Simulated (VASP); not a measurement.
## TiS2 (space group Fd-3m): computed properties

Level of theory: r2SCAN meta-GGA, VASP's PBE PAW potentials (set 64) (plane waves; VASP).

For TiS2, the space group is Fd-3m (227) and the cell is a = b = c = 9.803 Å, α = β = γ = 90.00°. The volume per atom is 19.63 Å^3/atom and the band gap (over mesh and band path) is none (metal, semimetal or under 0.01 eV). The density comes out as 3.16 g/cm³.

```cif
data_S32Ti16
_chemical_formula_sum 'Ti16 S32'
_space_group_name_H-M_alt 'Fd-3m :1'
_space_group_IT_number 227
_space_group_name_Hall 'F 4d 2 3 -1d'
_cell_length_a 9.80339
_cell_length_b 9.80339
_cell_length_c 9.80339
_cell_angle_alpha 90.000
_cell_angle_beta 90.000
_cell_angle_gamma 90.000
loop_
_atom_site_label
_atom_site_type_symbol
_atom_site_symmetry_multiplicity
_atom_site_Wyckoff_symbol
_atom_site_fract_x
_atom_site_fract_y
_atom_site_fract_z
_atom_site_occupancy
Ti1 Ti 16 d 0.62500 0.62500 0.62500 1
S1 S 32 e 0.37742 0.37742 0.37742 1
```
(The calculation used a cell of 12 atoms; values per cell refer to that cell.)

The structure comes from a computed database's TiS2 entry (Fd-3m); how it stands against other phases isn't given here. It was relaxed first. Symmetry was kept, so distortions that lower it aren't found.
